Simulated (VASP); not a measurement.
All values below come from PBEsol GGA, VASP's PBE PAW potentials (set 64) (plane waves; VASP).

A VASP calculation is set up with these files.

POSCAR:
```
LaMgNi4
1
    0.0000000000     3.4659510000     3.4659510000
    3.4659510000     0.0000000000     3.4659510000
    3.4659510000     3.4659510000     0.0000000000
La Mg Ni
1 1 4
Direct
  0.0000000000   0.0000000000   0.0000000000
  0.2500000000   0.2500000000   0.2500000000
  0.6232200000   0.6232200000   0.6232200000
  0.1303400000   0.6232200000   0.6232200000
  0.6232200000   0.6232200000   0.1303400000
  0.6232200000   0.1303400000   0.6232200000
```

**INCAR**
```
PREC = Accurate
ISMEAR = -1   # Fermi-Dirac
LWAVE = F
ISPIN = 2   # spin-polarised
ALGO = Normal   # blocked Davidson
ENCUT = 300
SYSTEM = LaMgNi4
GGA = PS   # PBEsol
EDIFF = 1E-6   # SCF stop (eV)
LREAL = F
LMAXMIX = 6
ISIF = 2   # forces and stress, cell fixed
LCHARG = F
SIGMA = 0.1
LASPH = T
LORBIT = 11
NELM = 100   # most electronic steps
```

### KPOINTS
```
kpoints
0
Gamma
6 6 6
```

POTCAR, in this order: La Mg Ni (PBE.64 set). Program: vasp_std. The INCAR's line for the spin-polarised start is left out here.

What VASP printed:

OUTCAR:
```
 ion  position               nearest neighbor table
   1  0.000  0.000  0.000-   4 2.88   5 2.88   6 2.88   3 2.88   3 2.88   3 2.88   6 2.88   4 2.88
                             6 2.88   5 2.88   4 2.88   5 2.88   2 3.00   2 3.00   2 3.00   2 3.00
   2  0.250  0.250  0.250-   4 2.87   6 2.87   4 2.87   5 2.87   5 2.87   6 2.87   3 2.87   3 2.87
                             3 2.87   4 2.87   5 2.87   6 2.87   1 3.00   1 3.00   1 3.00   1 3.00
   3  0.623  0.623  0.623-   4 2.42   5 2.42   6 2.42   4 2.49   6 2.49   5 2.49   2 2.87   2 2.87
                             2 2.87   1 2.88   1 2.88   1 2.88
   4  0.130  0.623  0.623-   3 2.42   5 2.42   6 2.42   6 2.49   5 2.49   3 2.49   2 2.87   2 2.87
                             2 2.87   1 2.88   1 2.88   1 2.88
   5  0.623  0.623  0.130-   3 2.42   4 2.42   6 2.42   6 2.49   4 2.49   3 2.49   2 2.87   2 2.87
                             2 2.87   1 2.88   1 2.88   1 2.88
   6  0.623  0.130  0.623-   3 2.42   4 2.42   5 2.42   4 2.49   5 2.49   3 2.49   2 2.87   2 2.87
                             2 2.87   1 2.88   1 2.88   1 2.88
  LATTYP: Found a face centered cubic cell.
 ALAT       =     6.9319020000
 Subroutine PRICEL returns:
 Original cell was already a primitive cell.
 Subroutine GETGRP returns: Found 24 space group operations
The static configuration has the point symmetry T_d .
The dynamic configuration has the point symmetry T_d .
The overall configuration has the point symmetry T_d .
 Subroutine INISYM returns: Found 24 space group operations
 Subroutine IBZKPT returns following result:
 Found     16 irreducible k-points:

 Following reciprocal coordinates:
            Coordinates               Weight
  0.000000  0.000000  0.000000      1.000000
  0.166667  0.000000  0.000000      8.000000
  0.333333  0.000000  0.000000      8.000000
  0.500000  0.000000  0.000000      4.000000
  0.166667  0.166667  0.000000      6.000000
  0.333333  0.166667  0.000000     24.000000
  0.500000  0.166667  0.000000     24.000000
 -0.333333  0.166667  0.000000     24.000000
 -0.166667  0.166667  0.000000     12.000000
  0.333333  0.333333  0.000000      6.000000
  0.500000  0.333333  0.000000     24.000000
 -0.333333  0.333333  0.000000     12.000000
  0.500000  0.500000  0.000000      3.000000
  0.500000  0.333333  0.166667     24.000000
 -0.333333  0.333333  0.166667     24.000000
 -0.333333  0.500000  0.166667     12.000000
   k-points           NKPTS =     16   k-points in BZ     NKDIM =     16   number of bands    NBANDS=     35
   number of dos      NEDOS =    301   number of ions     NIONS =      6
   total plane-waves  NPLWV =  21952
   dimension x,y,z NGX =    28 NGY =   28 NGZ =   28
   dimension x,y,z NGXF=    56 NGYF=   56 NGZF=   56
   ions per type =               1   1   4
   PREC   = accura    normal or accurate (medium, high low for compatibility)
   ISTART =      0    job   : 0-new  1-cont  2-samecut
   ICHARG =      2    charge: 1-file 2-atom 10-const
   ISPIN  =      2    spin polarized calculation?
   LNONCOLLINEAR =      F non collinear calculations
   LSORBIT =      F    spin-orbit coupling
   INIWAV =      1    electr: 0-lowe 1-rand  2-diag
   ENCUT  =  300.0 eV  22.05 Ry    4.70 a.u.   6.92  6.92  6.92*2*pi/ulx,y,z
   NELM   =    100;   NELMIN=  2; NELMDL= -5     # of ELM steps
   EDIFF  = 0.1E-05   stopping-criterion for ELM
   LREAL  =      F    real-space projection
   NLSPLINE    = F    spline interpolate recip. space projectors
   LMAXMIX     =    6 max onsite mixed and CHGCAR
   VOSKOWN=      0    Vosko Wilk Nusair interpolation
   EDIFFG = 0.1E-04   stopping-criterion for IOM
   NSW    =      0    number of steps for IOM
   NBLOCK =      1;   KBLOCK =      1    inner block; outer block
   IBRION =     -1    ionic relax: 0-MD 1-quasi-New 2-CG
   NFREE  =      0    steps in history (QN), initial steepest desc. (CG)
   ISIF   =      2    stress and relaxation
   ISYM   =      2    0-nonsym 1-usesym 2-fastsym
   TEIN   =    0.0    initial temperature
   TEBEG  =    0.0;   TEEND  =   0.0 temperature during run
   SMASS  =  -3.00    Nose mass-parameter (am)
   PSTRESS=    0.0 pullay stress
   NELECT =      53.0000    total number of electrons
...
```

OSZICAR:
```
       N       E                     dE             d eps       ncg     rms          rms(c)
DAV:   1     0.316703770131E+03    0.31670E+03   -0.14578E+04  2264   0.148E+03
DAV:   2     0.646262532945E+01   -0.31024E+03   -0.29505E+03  2448   0.309E+02
DAV:   3    -0.373418035321E+02   -0.43804E+02   -0.40357E+02  2813   0.128E+02
DAV:   4    -0.419927177482E+02   -0.46509E+01   -0.43432E+01  4129   0.424E+01
DAV:   5    -0.421991104671E+02   -0.20639E+00   -0.20417E+00  3344   0.828E+00    0.369E+01
DAV:   6    -0.705615013655E+02   -0.28362E+02   -0.58898E+02  3909   0.368E+02    0.646E+01
DAV:   7    -0.403045296962E+02    0.30257E+02   -0.16476E+02  3512   0.168E+02    0.190E+01
DAV:   8    -0.344093869589E+02    0.58951E+01   -0.21172E+01  3609   0.428E+01    0.720E+00
DAV:   9    -0.337609606965E+02    0.64843E+00   -0.45089E+00  3871   0.133E+01    0.395E+00
DAV:  10    -0.335080845733E+02    0.25288E+00   -0.22384E+00  4285   0.131E+01    0.141E+00
DAV:  11    -0.335409414118E+02   -0.32857E-01   -0.43969E-01  3769   0.466E+00    0.129E+00
DAV:  12    -0.335082336050E+02    0.32708E-01   -0.16765E-01  4133   0.400E+00    0.625E-01
DAV:  13    -0.335088857391E+02   -0.65213E-03   -0.25419E-02  3389   0.128E+00    0.303E-01
DAV:  14    -0.335093085929E+02   -0.42285E-03   -0.52646E-03  4192   0.761E-01    0.209E-01
DAV:  15    -0.335093945359E+02   -0.85943E-04   -0.10849E-03  3650   0.205E-01    0.123E-01
DAV:  16    -0.335090602977E+02    0.33424E-03   -0.12050E-03  3872   0.338E-01    0.281E-02
DAV:  17    -0.335090757254E+02   -0.15428E-04   -0.30916E-04  3784   0.124E-01    0.169E-02
DAV:  18    -0.335090748123E+02    0.91304E-06   -0.18952E-05  3581   0.305E-02    0.918E-03
DAV:  19    -0.335090740107E+02    0.80164E-06   -0.13442E-05  3736   0.241E-02    0.282E-03
DAV:  20    -0.335090738732E+02    0.13753E-06   -0.26465E-06  2744   0.932E-03
   1 F= -.33509074E+02 E0= -.33428890E+02  d E =-.160368E+00  mag=     0.0002
```

**OUTCAR**
```
------------------------ aborting loop because EDIFF is reached ----------------------------------------
  FORCE on cell =-STRESS in cart. coord.  units (eV):
  Direction    XX          YY          ZZ          XY          YZ          ZX
  --------------------------------------------------------------------------------------
  Total        2.8357433      2.8357433      2.8357433      0.0000000      0.0000000     -0.0000000
  in kB       54.5607383     54.5607383     54.5607383      0.0000000      0.0000000     -0.0000000
  external PRESSURE =      54.5607383 kB  Pullay stress =       0.0000000 kB
  volume of cell :       83.27
      direct lattice vectors                 reciprocal lattice vectors
     0.000000000  3.465951000  3.465951000    -0.144260551  0.144260551  0.144260551
     3.465951000  0.000000000  3.465951000     0.144260551 -0.144260551  0.144260551
     3.465951000  3.465951000  0.000000000     0.144260551  0.144260551 -0.144260551
 POSITION                                       TOTAL-FORCE (eV/Angst)
 -----------------------------------------------------------------------------------
      0.00000      0.00000      0.00000         0.000000      0.000000      0.000000
      1.73298      1.73298      1.73298         0.000000      0.000000      0.000000
      4.32010      4.32010      4.32010         0.053632      0.053632      0.053632
      4.32010      2.61180      2.61180         0.053632     -0.053632     -0.053632
      2.61180      2.61180      4.32010        -0.053632     -0.053632      0.053632
      2.61180      4.32010      2.61180        -0.053632      0.053632     -0.053632
 -----------------------------------------------------------------------------------
    total drift:                                0.000005      0.000005      0.000008
  FREE ENERGIE OF THE ION-ELECTRON SYSTEM (eV)
  ---------------------------------------------------
  free  energy   TOTEN  =       -33.5090738732 eV

  energy  without entropy=      -33.3487057474  energy(sigma->0) =      -33.42888981

 total charge

# of ion       s       p       d       f       tot
--------------------------------------------------
    1        2.086   5.560   1.073   0.227   8.946
    2        0.229   0.151   0.032   0.000   0.412
    3        0.551   0.458   8.365   0.000   9.374
    4        0.551   0.458   8.365   0.000   9.374
    5        0.551   0.458   8.365   0.000   9.374
    6        0.551   0.458   8.365   0.000   9.374
--------------------------------------------------
tot          4.520   7.541  34.565   0.227  46.853

 magnetization (x)

# of ion       s       p       d       f       tot
--------------------------------------------------
    1        0.000  -0.000  -0.000  -0.000   0.000
    2        0.000  -0.000  -0.000   0.000   0.000
    3       -0.000  -0.000   0.000   0.000   0.000
    4       -0.000  -0.000   0.000   0.000   0.000
    5       -0.000  -0.000   0.000   0.000   0.000
    6       -0.000  -0.000   0.000   0.000   0.000
--------------------------------------------------
tot          0.000  -0.000   0.000  -0.000   0.000
```
(Selected blocks of OUTCAR.)

At this cut-off the stress carries a Pulay error, which pulls relaxed volumes low. The run has a spin-polarised start.

The structure comes from a computed database's LaMgNi4 entry; how it stands against other phases isn't given here. The cell was not relaxed at this level: it is the database's with the lattice scaled by 0.98, so its volume is 5.9 % smaller and the pressure is that of a compressed cell.
